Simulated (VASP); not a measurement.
Computed with PBE GGA with D3 dispersion (Becke-Johnson damping), VASP's PBE PAW potentials (set 64) (plane waves; VASP 6.6.1).

A VASP calculation is set up with these files.

File KPOINTS:
```
Automatic mesh
0
Gamma
5 5 1
0 0 0
```

**INCAR**
```
SYSTEM=WSe2 on Ti
PREC=Normal; ENCUT=350; LREAL=Auto
LASPH=.TRUE.; SYMPREC=1E-4
EDIFF=1E-6; NELM=100; NELMIN=4
ALGO=Normal; LMAXMIX=6
ISMEAR=1; SIGMA=0.1
GGA=PE; IVDW=12
LWAVE=.FALSE.; LCHARG=.FALSE.; LORBIT=11
LVHAR=.TRUE.
DIPOL=0.5 0.5 0.5
LDIPOL=.TRUE.; IDIPOL=3
```

File POSCAR:
```
WSe2 on Ti
1
    5.6811260000     0.0000000000     0.0000000000
   -2.8405630000     4.9200000000     0.0000000000
    0.0000000000     0.0000000000    28.2636800000
Ti W Se
16 3 6
Direct
  0.3333330000   0.1666670000   0.2810285379
  0.3333330000   0.1666670000   0.4423875760
  0.1687272220   0.3337879557   0.3563427789
  0.1602052519   0.3356588891   0.5176332218
  0.3167774957   0.6577223307   0.2759011090
  0.3367118343   0.6712371453   0.4368615378
  0.1662120443   0.8349382663   0.3563427789
  0.1643411109   0.8245453628   0.5176332218
  0.8409438350   0.1832225043   0.2759011090
  0.8345243110   0.1632881657   0.4368615378
  0.6650617337   0.3312727780   0.3563427789
  0.6754546372   0.3397947481   0.5176332218
  0.8422776693   0.6590561650   0.2759011090
  0.8287628547   0.6654756890   0.4368615378
  0.6666670000   0.8333330000   0.3491394737
  0.6666670000   0.8333330000   0.5144053261
  0.6674090370   0.1705646084   0.6634730303
  0.0031555714   0.8325909630   0.6634730303
  0.3294353916   0.4968444286   0.6634730303
  0.6660516245   0.5019373735   0.7228318398
  0.6657547198   0.5051163987   0.6020191778
  0.9980626265   0.1641142510   0.7228318398
  0.9948836013   0.1606383211   0.6020191778
  0.3358857490   0.8339483755   0.7228318398
  0.3393616789   0.8342452802   0.6020191778
```

POTCAR, in this order: Ti W Se (PBE.64 set). Program: vasp_std. Read from the step before: WAVECAR.

Output of the run:

### OUTCAR
```
 ion  position               nearest neighbor table
   1  0.333  0.167  0.281-   3 2.68  11 2.68   7 2.68   9 2.84   5 2.84  13 2.84   9 2.85  13 2.85
                             5 2.85
   2  0.333  0.167  0.442-   4 2.71  12 2.71   8 2.71  10 2.83   6 2.83  14 2.83  10 2.86  14 2.86
                             6 2.86   3 2.93  11 2.93   7 2.93
   3  0.169  0.334  0.356-   1 2.68   5 2.78   9 2.79  10 2.81   6 2.82  11 2.83   7 2.83  15 2.84
                            11 2.85   7 2.85  15 2.85   2 2.93
   4  0.160  0.336  0.518-  23 2.57   2 2.71  12 2.77   8 2.77  10 2.79   6 2.82  16 2.83  16 2.85
                            12 2.92   8 2.92
   5  0.317  0.658  0.276-  15 2.69  13 2.70   9 2.70   3 2.78   7 2.79   1 2.84   1 2.85  13 2.98
                             9 2.98
   6  0.337  0.671  0.437-  16 2.73   8 2.79   7 2.81  14 2.81  10 2.81   3 2.82   4 2.82   2 2.83
                             2 2.86  14 2.87  10 2.87  15 2.96
   7  0.166  0.835  0.356-   1 2.68  13 2.78   5 2.79   6 2.81  14 2.82  11 2.83   3 2.83  15 2.84
                             3 2.85  11 2.85  15 2.85   2 2.93
   8  0.164  0.825  0.518-  25 2.57   2 2.71  12 2.77   4 2.77   6 2.79  14 2.82  16 2.83  16 2.85
                             4 2.92  12 2.92
   9  0.841  0.183  0.276-  15 2.69   5 2.70  13 2.70  11 2.78   3 2.79   1 2.84   1 2.85  13 2.98
                             5 2.98
  10  0.835  0.163  0.437-  16 2.73   4 2.79   3 2.81   6 2.81  14 2.81  11 2.82  12 2.82   2 2.83
                             2 2.86  14 2.87   6 2.87  15 2.96
  11  0.665  0.331  0.356-   1 2.68   9 2.78  13 2.79  14 2.81  10 2.82   3 2.83   7 2.83  15 2.84
                             3 2.85   7 2.85  15 2.85   2 2.93
  12  0.675  0.340  0.518-  21 2.57   2 2.71   4 2.77   8 2.77  14 2.79  10 2.82  16 2.83  16 2.85
                             4 2.92   8 2.92
...
```

**OSZICAR**
```
       N       E                     dE             d eps       ncg     rms          rms(c)
DAV:   1    -0.182981903024E+03   -0.18298E+03   -0.36491E-01  1320   0.145E+00    0.177E+00
DAV:   2    -0.215027352521E+03   -0.32045E+02   -0.12482E+02  1368   0.336E+01    0.330E+01
DAV:   3    -0.178707112659E+03    0.36320E+02   -0.12104E+02  1312   0.402E+01    0.499E+00
DAV:   4    -0.182602909098E+03   -0.38958E+01   -0.41216E+01  1128   0.130E+01    0.144E+00
DAV:   5    -0.182889102214E+03   -0.28619E+00   -0.34771E+00  1120   0.385E+00    0.869E-01
DAV:   6    -0.182900943656E+03   -0.11841E-01   -0.53170E-01  1184   0.183E+00    0.654E-01
DAV:   7    -0.182903065304E+03   -0.21216E-02   -0.15149E-01  1080   0.100E+00    0.412E-01
DAV:   8    -0.182903871264E+03   -0.80596E-03   -0.35997E-02  1080   0.563E-01    0.341E-01
DAV:   9    -0.182903798426E+03    0.72838E-04   -0.95908E-03  1144   0.271E-01    0.262E-01
DAV:  10    -0.182901816389E+03    0.19820E-02   -0.59138E-03  1232   0.221E-01    0.142E-01
DAV:  11    -0.182901705257E+03    0.11113E-03   -0.69248E-03  1232   0.236E-01    0.110E-01
DAV:  12    -0.182901610577E+03    0.94679E-04   -0.26402E-03  1072   0.166E-01    0.103E-01
DAV:  13    -0.182901669320E+03   -0.58742E-04   -0.21251E-03  1192   0.134E-01    0.906E-02
DAV:  14    -0.182901546245E+03    0.12308E-03   -0.42107E-04  1056   0.770E-02    0.760E-02
DAV:  15    -0.182901487489E+03    0.58755E-04   -0.42781E-04  1248   0.613E-02    0.601E-02
DAV:  16    -0.182901431682E+03    0.55808E-04   -0.40160E-04  1144   0.533E-02    0.224E-02
DAV:  17    -0.182901418069E+03    0.13612E-04   -0.62578E-05  1032   0.288E-02    0.126E-02
DAV:  18    -0.182901419336E+03   -0.12669E-05   -0.20105E-05   992   0.139E-02    0.115E-02
DAV:  19    -0.182901424302E+03   -0.49654E-05   -0.83676E-06   816   0.111E-02    0.145E-02
DAV:  20    -0.182901416267E+03    0.80346E-05   -0.23440E-05  1024   0.179E-02    0.459E-03
DAV:  21    -0.182901416122E+03    0.14516E-06   -0.61950E-06   824   0.621E-03
   1 F= -.19575833E+03 E0= -.19576240E+03  d E =0.121885E-01
```

File OUTCAR:
```
------------------------ aborting loop because EDIFF is reached ----------------------------------------
 Edisp (eV)  -12.85692
  FORCE on cell =-STRESS in cart. coord.  units (eV):
  Direction    XX          YY          ZZ          XY          YZ          ZX
  --------------------------------------------------------------------------------------
  Total       1.23516     1.23516    -0.41729     0.00000    -0.00000     0.00000
  in kB       2.50498     2.50498    -0.84629     0.00000    -0.00000     0.00000
  external pressure =        1.39 kB  Pullay stress =        0.00 kB
  volume of cell :      790.00
      direct lattice vectors                 reciprocal lattice vectors
     5.681126000  0.000000000  0.000000000     0.176021444  0.101626016  0.000000000
    -2.840563000  4.920000000  0.000000000     0.000000000  0.203252033  0.000000000
     0.000000000  0.000000000 28.263680000     0.000000000  0.000000000  0.035381097
 POSITION                                       TOTAL-FORCE (eV/Angst)
 -----------------------------------------------------------------------------------
      1.42028      0.82000      7.94290        -0.000000      0.000000     -0.009437
      1.42028      0.82000     12.50350        -0.000000      0.000000      0.003277
      0.01041      1.64224     10.07156        -0.001018     -0.004248     -0.013999
     -0.04331      1.65144     14.63022         0.002305      0.003851      0.005447
     -0.06865      3.23599      7.79798        -0.001920      0.016919      0.002087
      0.00621      3.30249     12.34731         0.003343     -0.005559      0.006201
     -1.42742      4.10790     10.07156         0.004188      0.001243     -0.013999
     -1.40853      4.05676     14.63022        -0.004487      0.000071      0.005447
      4.25705      0.90145      7.79798         0.015612     -0.006797      0.002087
      4.27721      0.80338     12.34731        -0.006486     -0.000115      0.006201
      2.83730      1.62986     10.07156        -0.003170      0.003005     -0.013999
      2.87213      1.67179     14.63022         0.002182     -0.003922      0.005447
      2.91300      3.24256      7.79798        -0.013692     -0.010122      0.002087
      2.81798      3.27414     12.34731         0.003143      0.005675      0.006201
      1.42028      4.10000      9.86797        -0.000000      0.000000      0.009893
      1.42028      4.10000     14.53899        -0.000000      0.000000     -0.002130
      3.30714      0.83918     18.75219        -0.002115      0.007778     -0.016037
     -2.34710      4.09635     18.75219         0.007794     -0.002057     -0.016037
      0.46025      2.44447     18.75219        -0.005679     -0.005721     -0.016037
      2.35814      2.46953     20.42989         0.012948     -0.011781      0.009959
      2.34742      2.48517     17.01528        -0.008059      0.013238      0.005808
      5.20394      0.80744     20.42989         0.003728      0.017104      0.009959
      5.19576      0.79034     17.01528        -0.007435     -0.013598      0.005808
     -0.46067      4.10303     20.42989        -0.016677     -0.005323      0.009959
     -0.44177      4.10449     17.01528         0.015494      0.000360      0.005808
 -----------------------------------------------------------------------------------
    total drift:                                0.000019      0.000023      0.068668
  FREE ENERGIE OF THE ION-ELECTRON SYSTEM (eV)
  ---------------------------------------------------
  free  energy   TOTEN  =      -195.7583342873 eV

  energy  without entropy=     -195.7705228225  energy(sigma->0) =     -195.76239713

 total charge

# of ion       s       p       d       tot
------------------------------------------
    1        0.588   0.505   2.457   3.551
    2        0.585   0.652   2.478   3.715
    3        0.590   0.649   2.491   3.730
    4        0.558   0.556   2.523   3.638
    5        0.587   0.465   2.461   3.513
    6        0.583   0.642   2.473   3.699
    7        0.590   0.649   2.491   3.730
    8        0.558   0.556   2.523   3.638
    9        0.587   0.465   2.461   3.513
   10        0.583   0.642   2.473   3.699
   11        0.590   0.649   2.491   3.730
   12        0.558   0.556   2.523   3.638
   13        0.587   0.465   2.461   3.513
   14        0.583   0.642   2.473   3.699
   15        0.579   0.633   2.502   3.714
   16        0.553   0.515   2.499   3.567
   17        0.522   0.591   4.210   5.323
   18        0.522   0.591   4.210   5.323
   19        0.522   0.591   4.210   5.323
   20        1.475   2.345   0.071   3.891
   21        1.458   2.364   0.095   3.917
   22        1.475   2.345   0.071   3.891
   23        1.458   2.364   0.095   3.917
   24        1.475   2.345   0.071   3.891
   25        1.458   2.364   0.095   3.917
--------------------------------------------------
tot         19.628  25.142  52.911  97.681
```
(Selected blocks of OUTCAR.)

OUTCAR:
```
 val. band max:        0.7658470883   @ k =   0.4000   0.2000   0.0000

 cond. band min:       0.7732828527   @ k =   0.2000   0.2000   0.0000


 Fermi energy:         0.7683990722

 k-point     1 :       0.0000    0.0000    0.0000
  band No.  band energies     occupation
      1     -15.3887      2.00000
      2     -14.1938      2.00000
      3     -13.2552      2.00000
      4     -13.2552      2.00000
      5     -12.7203      2.00000
      6     -12.7203      2.00000
      7      -7.1267      2.00000
      8      -6.0007      2.00000
      9      -5.8582      2.00000
     10      -5.8582      2.00000
     11      -5.8222      2.00000
     12      -5.0798      2.00000
     13      -4.9801      2.00000
     14      -4.8340      2.00000
     15      -4.8340      2.00000
     16      -4.7944      2.00000
     17      -4.2765      2.00000
     18      -4.0289      2.00000
     19      -4.0289      2.00000
     20      -3.4182      2.00000
     21      -3.1610      2.00000
     22      -3.1610      2.00000
     23      -2.5620      2.00000
     24      -2.5620      2.00000
     25      -2.4582      2.00000
     26      -2.0199      2.00000
     27      -1.8987      2.00000
     28      -1.8987      2.00000
     29      -1.8672      2.00000
     30      -1.8348      2.00000
     31      -1.7143      2.00000
     32      -1.7143      2.00000
     33      -1.6039      2.00000
     34      -1.6039      2.00000
     35      -1.5738      2.00000
     36      -1.4811      2.00000
     37      -1.4811      2.00000
     38      -1.4201      2.00000
     39      -1.3059      2.00000
     40      -1.3059      2.00000
     41      -0.9979      2.00000
     42      -0.8879      2.00000
     43      -0.7597      2.00000
     44      -0.7597      2.00000
     45      -0.6510      2.00000
     46      -0.4721      2.00000
     47      -0.3988      2.00000
     48      -0.3988      2.00000
     49      -0.3572      2.00000
     50      -0.0085      2.00000
     51      -0.0085      2.00000
...
```

Unless said otherwise, spin-orbit coupling is left out, though it shifts the bands of the heavy elements here.

The cell is a stack of two materials on one in-plane lattice: the Ti slab is compressed in the plane to fit the WSe2, so its stress and levels aren't those of unstrained Ti.
